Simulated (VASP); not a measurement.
# LiH (I4/mmm) in VASP: notebook

Runs on LiH. Level: r2SCAN. Tasks: single point.

Everything below comes from runs of VASP 6.6.1. Logs are shortened: lines on timing, memory, paths and dates and some standing lists are left out, and cuts for length are marked.

## Step 1: The crystal as given

It takes space group I4/mmm (No. 139, tetragonal). Conventional cell: a = 2.878 Å, b = 2.878 Å, c = 3.986 Å, α = 90.00°, β = 90.00°, γ = 90.00°. H (site symmetry 4/mmm) has 6 Li at 1.99 to 2.04 Å as nearest neighbours. Around Li (site symmetry 4/mmm) lie 6 H at 1.99 to 2.04 Å.

The cell was built by a generator and needn't be a form met in nature.

## Step 2: Single point, r2SCAN

Input file POSCAR:

```
LiH
1.0
    2.8780000000      0.0000000000      0.0000000000
    0.0000000000      2.8780000000      0.0000000000
    0.0000000000      0.0000000000      3.9857397577
H Li
2 2
Direct
    0.0000000000      0.0000000000      0.0000000000
    0.5000000000      0.5000000000      0.5000000000
    0.5000000000      0.5000000000      0.0000000000
    0.0000000000      0.0000000000      0.5000000000
```

Input file INCAR.step1:

```
SYSTEM = LiH
PREC = Accurate
ENCUT = 520
ISMEAR = 0
SIGMA = 0.01
LREAL = .False.
LASPH = .True.
NELM = 100
NBANDS = 12
GGA = PE
ALGO = Normal
EDIFF = 1E-4
LWAVE = .True.
LCHARG = .False.
```

Input file INCAR.step2:

```
SYSTEM = LiH
PREC = Accurate
ENCUT = 520
EDIFF = 1E-6
ISMEAR = 0
SIGMA = 0.01
LREAL = .False.
LASPH = .True.
NELM = 100
ALGO = Normal
ISIF = 2
LWAVE = .False.
LCHARG = .True.
METAGGA = R2SCAN
LMIXTAU = .True.
LELF = .True.
LVHAR = .True.
NBANDS = 12
ISTART = 1
```

Input file KPOINTS:

```
Automatic mesh
0
Gamma
  8 8 6
  0 0 0
```

Potentials or basis: VASP PAW PBE potentials, release 64 (H, Li_sv).

Command:

```console
$ cat potpaw_PBE.64/H/POTCAR potpaw_PBE.64/Li_sv/POTCAR > POTCAR
$ cp INCAR.step1 INCAR
$ mpirun -np 1 vasp_std > vasp.out
$ cp INCAR.step2 INCAR
$ mpirun -np 1 vasp_std > vasp.out
```

OUTCAR:

```text
SYSTEM = LiH
   PREC = Accurate
   ENCUT = 520
   EDIFF = 1E-6
   ISMEAR = 0
   LREAL = .False.
   LASPH = .True.
   NELM = 100
   ISIF = 2
   METAGGA = R2SCAN
   ISTART = 1

 ion  position               nearest neighbor table
   1  0.000  0.000  0.000-
   2  0.500  0.500  0.500-
   3  0.500  0.500  0.000-
   4  0.000  0.000  0.500-

  LATTYP: Found a simple tetragonal cell.
 ALAT       =     2.8780000000
 C/A-ratio  =     1.3848991514

  Lattice vectors:

 A1 = (   2.8780000000,   0.0000000000,   0.0000000000)
 A2 = (   0.0000000000,   2.8780000000,   0.0000000000)
 A3 = (   0.0000000000,   0.0000000000,   3.9857397577)

Analysis of symmetry for initial positions (statically):
=====================================================================
 Subroutine PRICEL returns following result:

  LATTYP: Found a body centered tetragonal cell.
 ALAT       =     2.8780000000
 C/A-ratio  =     1.3848991514

  Lattice vectors:

 A1 = (  -1.4390000000,  -1.4390000000,  -1.9928698788)
 A2 = (   1.4390000000,   1.4390000000,  -1.9928698789)
 A3 = (   1.4390000000,  -1.4390000000,   1.9928698788)

   2 primitive cells build up your supercell.

 Routine SETGRP: Setting up the symmetry group for a
 simple tetragonal supercell.

 Subroutine GETGRP returns: Found 16 space group operations
 (whereof 16 operations were pure point group operations)
 out of a pool of 16 trial point group operations.

The static configuration has the point symmetry D_4h.

Analysis of symmetry for dynamics (positions and initial velocities):
=====================================================================
 Subroutine PRICEL returns following result:

  LATTYP: Found a body centered tetragonal cell.
 ALAT       =     2.8780000000
 C/A-ratio  =     1.3848991514

  Lattice vectors:

 A1 = (  -1.4390000000,  -1.4390000000,  -1.9928698788)
 A2 = (   1.4390000000,   1.4390000000,  -1.9928698789)
 A3 = (   1.4390000000,  -1.4390000000,   1.9928698788)

   2 primitive cells build up your supercell.

 Routine SETGRP: Setting up the symmetry group for a
 simple tetragonal supercell.

 Subroutine GETGRP returns: Found 16 space group operations
 (whereof 16 operations were pure point group operations)
 out of a pool of 16 trial point group operations.

The dynamic configuration has the point symmetry D_4h.

 Subroutine INISYM returns: Found 16 space group operations
 (whereof 16 operations are pure point group operations),
 and found     2 'primitive' translations

----------------------------------------------------------------------------------------

                                     Primitive cell

  volume of cell :      16.5067

  direct lattice vectors                    reciprocal lattice vectors
    -1.439000000 -1.439000000 -1.992869879    -0.000000000 -0.347463516 -0.250894454
     1.439000000  1.439000000 -1.992869879     0.347463516 -0.000000000 -0.250894454
     1.439000000 -1.439000000  1.992869879     0.347463516 -0.347463516  0.000000000

  length of vectors
     2.848327993  2.848327993  2.848327993     0.428577790  0.428577790  0.491387617

  position of ions in fractional coordinates (direct lattice)
     0.000000000  0.000000000  0.000000000
     0.500000000  0.500000000  0.000000000

  ion indices of the primitive-cell ions
   primitive index   ion index
                 1           1
                 2           4

----------------------------------------------------------------------------------------

 KPOINTS: Automatic mesh

Automatic generation of k-mesh.
 Grid dimensions read from file:
 generate k-points for:    8    8    6

 Generating k-lattice:

  Cartesian coordinates                     Fractional coordinates (reciprocal lattice)
     0.043432940  0.000000000  0.000000000     0.125000000  0.000000000  0.000000000
     0.000000000  0.043432940  0.000000000     0.000000000  0.125000000  0.000000000
     0.000000000  0.000000000  0.041815742     0.000000000  0.000000000  0.166666667

  Length of vectors
     0.043432940  0.043432940  0.041815742

  Shift w.r.t. Gamma in fractional coordinates (k-lattice)
     0.000000000  0.000000000  0.000000000

 Subroutine IBZKPT returns following result:
 ===========================================

 Found     60 irreducible k-points:

 Following reciprocal coordinates:
            Coordinates               Weight
  0.000000  0.000000  0.000000      1.000000
  0.125000  0.000000  0.000000      4.000000
  0.250000  0.000000  0.000000      4.000000
  0.375000  0.000000  0.000000      4.000000
  0.500000  0.000000  0.000000      2.000000
  0.125000  0.125000  0.000000      4.000000
[... 16 lines left out ...]
  0.375000  0.125000  0.166667     16.000000
  0.500000  0.125000  0.166667      8.000000
 [... further k-points ...]
   k-points           NKPTS =     60   k-points in BZ     NKDIM =     60   number of bands    NBANDS=     12
   number of dos      NEDOS =    301   number of ions     NIONS =      4
   total plane-waves  NPLWV =  17280
   dimension x,y,z NGX =    24 NGY =   24 NGZ =   30
   dimension x,y,z NGXF=    48 NGYF=   48 NGZF=   60
   ions per type =               2   2
   NGX,Y,Z   is equivalent  to a cutoff of  13.86, 13.86, 12.51 a.u.
   NGXF,Y,Z  is equivalent  to a cutoff of  27.73, 27.73, 25.03 a.u.
 SYSTEM =  LiH
   PREC   = accura    normal or accurate (medium, high low for compatibility)
   ISTART =      1    job   : 0-new  1-cont  2-samecut
   ICHARG =      0    charge: 1-file 2-atom 10-const
   ISPIN  =      1    spin polarized calculation?
   LNONCOLLINEAR =      F non collinear calculations
   LSORBIT =      F    spin-orbit coupling
   LASPH  =      T    aspherical Exc in radial PAW
   ENCUT  =  520.0 eV  38.22 Ry    6.18 a.u.   5.35  5.35  7.41*2*pi/ulx,y,z
   NELM   =    100;   NELMIN=  2; NELMDL=  0     # of ELM steps
   EDIFF  = 0.1E-05   stopping-criterion for ELM
   LREAL  =      F    real-space projection
   EDIFFG = 0.1E-04   stopping-criterion for IOM
   NSW    =      0    number of steps for IOM
   IBRION =     -1    ionic relax: 0-MD 1-quasi-New 2-CG
   NFREE  =      0    steps in history (QN), initial steepest desc. (CG)
   ISIF   =      2    stress and relaxation
   ISYM   =      2    0-nonsym 1-usesym 2-fastsym
   POTIM  = 0.5000    time-step for ionic-motion
   TEBEG  =    0.0;   TEEND  =   0.0 temperature during run
   PSTRESS=    0.0 pullay stress
   NELECT =       8.0000    total number of electrons
   NUPDOWN=      -1.0000    fix difference up-down
   EMIN   =  10.00;   EMAX   =-10.00  energy-range for DOS
   EFERMI =   0.00;   METHOD = LEGACY
   ISMEAR =     0;   SIGMA  =   0.01  broadening in eV -4-tet -1-fermi 0-gaus
   EFERMI_NEDOS =   21; number of points for ismear=-14 and -15
   IALGO  =     38    algorithm
   IMIX   =      4    mixing-type and parameters
     AMIX     =   0.40;   BMIX     =  1.00
     AMIX_MAG =   1.60;   BMIX_MAG =  1.00
  volume/ion in A,a.u.               =       8.25        55.70
  Fermi-wavevector in a.u.,A,eV,Ry     =   1.020645  1.928739 14.173406  1.041716
  Thomas-Fermi vector in A             =   2.154226
   LORBIT       =      0    0 simple, 1 ext, 2 COOP (PROOUT), +10 PAW based schemes
   METAGGA = R2SCAN    functional components
   LHFCALC =     F    Hartree Fock is set to
   AEXX    =    0.0000 exact exchange contribution
   IVDW    =     0    specifies the selected vdW correction
   LEPSILON=     F    determine dielectric tensor
   LRPA    =     F    only Hartree local field effects (RPA)
 non-spin polarized calculation
 Gauss-broadening in eV      SIGMA  =   0.01
  energy-cutoff  :      520.00
  volume of cell :       33.01
 maximum number of plane-waves:       904
 NGX is ok and might be reduce to    24
   NGX = 11   NGY = 11   NGZ = 15

 number of electron       7.9999969 magnetization

 Free energy of the ion-electron system (eV)
  ---------------------------------------------------
  ext. energy  EPLUGINS =         0.00000000
  ---------------------------------------------------
  free energy    TOTEN  =       -13.62836796 eV

  energy without entropy =      -13.62836796  energy(sigma->0) =      -13.62836796

 E-fermi :  -0.1127     XC(G=0):  -8.7360

 val. band max:       -0.1940803356   @ k =   0.0000   0.0000   0.0000
 cond. band min:       3.2038324752   @ k =   0.5000   0.5000   0.0000
 fundamental gap:      3.3979128108
 Fermi energy:        -0.1127420331

 k-point     1 :       0.0000    0.0000    0.0000
  band No.  band energies     occupation
      1     -46.0584      2.00000
      2     -46.0033      2.00000
      3      -5.6477      2.00000
      4      -0.1941      2.00000
      5       3.4956      0.00000
      6      11.0829      0.00000
      7      11.0829      0.00000
      8      14.3650      0.00000
      9      16.9863      0.00000
     10      18.4209      0.00000
     11      18.6940      0.00000
     12      18.9014      0.00000

 k-point     2 :       0.1250    0.0000    0.0000
  band No.  band energies     occupation
      1     -46.0544      2.00000
      2     -46.0036      2.00000
      3      -5.4626      2.00000
      4      -0.2956      2.00000
      5       3.7852      0.00000
      6       9.4458      0.00000
      7      11.3746      0.00000
      8      15.5334      0.00000
      9      16.4550      0.00000
     10      16.8961      0.00000
     11      18.3767      0.00000
     12      18.6770      0.00000

 k-point     3 :       0.2500    0.0000    0.0000
  band No.  band energies     occupation
      1     -46.0440      2.00000
      2     -46.0050      2.00000
      3      -4.9146      2.00000
      4      -0.7394      2.00000
      5       4.6534      0.00000
      6       7.9225      0.00000
      7      12.2498      0.00000
      8      12.9433      0.00000
      9      13.6837      0.00000
     10      17.1568      0.00000
     11      17.6270      0.00000
     12      19.6800      0.00000

 k-point     4 :       0.3750    0.0000    0.0000
  band No.  band energies     occupation
      1     -46.0305      2.00000
      2     -46.0094      2.00000
      3      -4.0305      2.00000
      4      -1.6793      2.00000
      5       6.0959      0.00000
      6       7.7268      0.00000
      7      10.5566      0.00000
      8      10.6553      0.00000
      9      13.7021      0.00000
     10      16.8458      0.00000
     11      17.0024      0.00000
     12      18.1838      0.00000

 k-point     5 :       0.5000    0.0000    0.0000
  band No.  band energies     occupation
      1     -46.0180      2.00000
      2     -46.0180      2.00000
      3      -2.8890      2.00000
      4      -2.8890      2.00000
      5       8.1042      0.00000
      6       8.1042      0.00000
      7       8.7257      0.00000
      8       8.7257      0.00000
      9      15.7145      0.00000
     10      15.7145      0.00000
     11      16.7313      0.00000
     12      16.7313      0.00000
[... 228 lines left out ...]
      1     -46.0474      2.00000
      2     -46.0067      2.00000
      3      -5.1117      2.00000
      4      -1.1975      2.00000
      5       5.3151      0.00000
      6       8.5930      0.00000
      7      12.0174      0.00000
      8      13.6751      0.00000
      9      14.8150      0.00000
     10      17.4876      0.00000
     11      18.4519      0.00000
     12      18.5600      0.00000

 k-point    22 :       0.2500    0.1250    0.1667
  band No.  band energies     occupation
      1     -46.0382      2.00000
      2     -46.0070      2.00000
      3      -4.5653      2.00000
      4      -1.2231      2.00000
      5       5.5543      0.00000
      6       7.5441      0.00000
      7      11.1053      0.00000
      8      12.6858      0.00000
      9      14.3054      0.00000
     10      15.5227      0.00000
     11      17.9332      0.00000
     12      19.1283      0.00000

 k-point    23 :       0.3750    0.1250    0.1667
  band No.  band energies     occupation
      1     -46.0265      2.00000
      2     -46.0096      2.00000
      3      -3.7033      2.00000
      4      -1.6932      2.00000
      5       5.6391      0.00000
      6       8.3304      0.00000
      7       8.5453      0.00000
      8      12.4227      0.00000
      9      13.5400      0.00000
     10      14.7378      0.00000
     11      17.5101      0.00000
     12      18.1812      0.00000

 k-point    24 :       0.5000    0.1250    0.1667
  band No.  band energies     occupation
      1     -46.0162      2.00000
      2     -46.0162      2.00000
      3      -2.6496      2.00000
      4      -2.6496      2.00000
      5       6.6287      0.00000
      6       6.6287      0.00000
      7      10.1167      0.00000
      8      10.1167      0.00000
      9      14.3132      0.00000
     10      14.3132      0.00000
     11      17.5701      0.00000
     12      17.5701      0.00000

 [... further k-points ...]

------------------------ aborting loop because EDIFF is reached ----------------------------------------

  FORCE on cell =-STRESS in cart. coord.  units (eV):
  Direction    XX          YY          ZZ          XY          YZ          ZX
  --------------------------------------------------------------------------------------
  -------------------------------------------------------------------------------------
  Total       -0.4078109     -0.4078109     -0.0959521      0.0000000      0.0000000      0.0000000
  in kB      -19.7915077    -19.7915077     -4.6566601      0.0000000      0.0000000      0.0000000
  external PRESSURE =     -14.7465585 kB  Pullay stress =       0.0000000 kB

 VOLUME and BASIS-vectors are now :
 -----------------------------------------------------------------------------
  energy-cutoff  :      520.00
  volume of cell :       33.01
      direct lattice vectors                 reciprocal lattice vectors
     2.878000000  0.000000000  0.000000000     0.347463516  0.000000000  0.000000000
     0.000000000  2.878000000  0.000000000     0.000000000  0.347463516  0.000000000
     0.000000000  0.000000000  3.985739758     0.000000000  0.000000000  0.250894454

 POSITION                                       TOTAL-FORCE (eV/Angst)
 -----------------------------------------------------------------------------------
      0.00000      0.00000      0.00000        -0.000000     -0.000000     -0.000000
      1.43900      1.43900      1.99287        -0.000000     -0.000000     -0.000000
      1.43900      1.43900      0.00000         0.000000      0.000000      0.000000
      0.00000      0.00000      1.99287        -0.000000     -0.000000      0.000000
 -----------------------------------------------------------------------------------
    total drift:                                0.000000     -0.000000     -0.000000

  FREE ENERGIE OF THE ION-ELECTRON SYSTEM (eV)
  ---------------------------------------------------
  free  energy   TOTEN  =       -13.6283679597 eV

  energy  without entropy=      -13.6283679597  energy(sigma->0) =      -13.62836796
```

It took 2.2 min on 1 thread of AMD EPYC 7R13 (Zen 3), shared host; peak memory 0.12 GiB.

Results:

| Property | Result |
| --- | --- |
| Free energy | -13.6284 eV |
| Band gap on the k mesh | 3.40 eV |

Caveat: the cutoff is under 1.25 times the usual one of these potentials, so pressure, stress and relaxed cells hold a basis-set (Pulay) error; the PAW data sets were made with another functional, which shifts forces and pressure a little. r2SCAN opens gaps a little over a GGA but as a rule still falls short of measured ones.

## Step 3: Single point, r2SCAN

This run uses another cell than the first one, of 8.22 Å³/atom, 0.996 times its volume.

Edit POSCAR of step 2 so:

```diff
@@ -4,3 +4,3 @@
     0.0000000000      2.8780000000      0.0000000000
-    0.0000000000      0.0000000000      3.9857397577
+    0.0000000000      0.0000000000      3.9679253572
 H Li
```

Input file INCAR.step1:

```
  ALGO = Normal
  EDIFF = 1E-4
  ENCUT = 520
  GGA = PE
  ISMEAR = 0
  LASPH = T
  LCHARG = F
  LREAL = F
  LWAVE = T
  NBANDS = 12
  NELM = 100
  PREC = Accurate
  SIGMA = 0.01
```

Input file INCAR.step2:

```
  ALGO = Normal
  EDIFF = 1E-7
  ENCUT = 520
  ISIF = 2
  ISMEAR = 0
  ISTART = 1
  LASPH = T
  LCHARG = F
  LMIXTAU = T
  LREAL = F
  LWAVE = F
  METAGGA = R2SCAN
  NBANDS = 12
  NELM = 100
  PREC = Accurate
  SIGMA = 0.01
```

Input file KPOINTS:

```
k-points
0
Gamma
  8 8 6
```

Potentials or basis: VASP PAW PBE potentials, release 64 (H, Li_sv).

Command:

```console
$ cat potpaw_PBE.64/H/POTCAR potpaw_PBE.64/Li_sv/POTCAR > POTCAR
$ cp INCAR.step1 INCAR
$ mpirun -np 1 vasp_std > vasp.out
$ cp INCAR.step2 INCAR
$ mpirun -np 1 vasp_std > vasp.out
```

Wall time 2.5 min (1 thread of AMD EPYC 7R13 (Zen 3), shared host); peak memory 0.12 GiB.

Results (log left out):

```
Free energy            : -13.6283 eV
Band gap on the k mesh : 3.35 eV
```

Levels at points of the mesh, in eV from the valence-band top:
| k point | band 1 | band 2 | band 3 | band 4 | band 5 | band 6 | band 7 | band 8 | band 9 |
| --- | --- | --- | --- | --- | --- | --- | --- | --- | --- |
| (0.00, 0.00, 0.00) | -45.88 | -45.82 | -5.49 | 0.00 | 3.71 | 11.23 | 11.23 | 14.52 | 17.21 |
| (0.50, 0.00, 0.00) | -45.84 | -45.84 | -2.73 | -2.73 | 8.32 | 8.32 | 8.93 | 8.93 | 15.86 |
| (0.50, 0.50, 0.00) | -45.83 | -45.83 | -0.19 | -0.19 | 3.35 | 3.35 | 11.54 | 11.54 | 11.77 |
| (0.00, 0.00, 0.50) | -45.85 | -45.85 | -3.91 | -3.91 | 11.33 | 11.33 | 13.63 | 13.63 | 13.63 |
| (0.50, 0.00, 0.50) | -45.84 | -45.84 | -2.71 | -2.71 | 5.50 | 5.50 | 14.59 | 14.59 | 17.57 |
| (0.50, 0.50, 0.50) | -45.83 | -45.83 | -0.44 | -0.44 | 5.79 | 5.79 | 5.79 | 5.79 | 12.62 |

Caveat: the cutoff is under 1.25 times the usual one of these potentials, so pressure, stress and relaxed cells hold a basis-set (Pulay) error; the PAW data sets were made with another functional, which shifts forces and pressure a little.
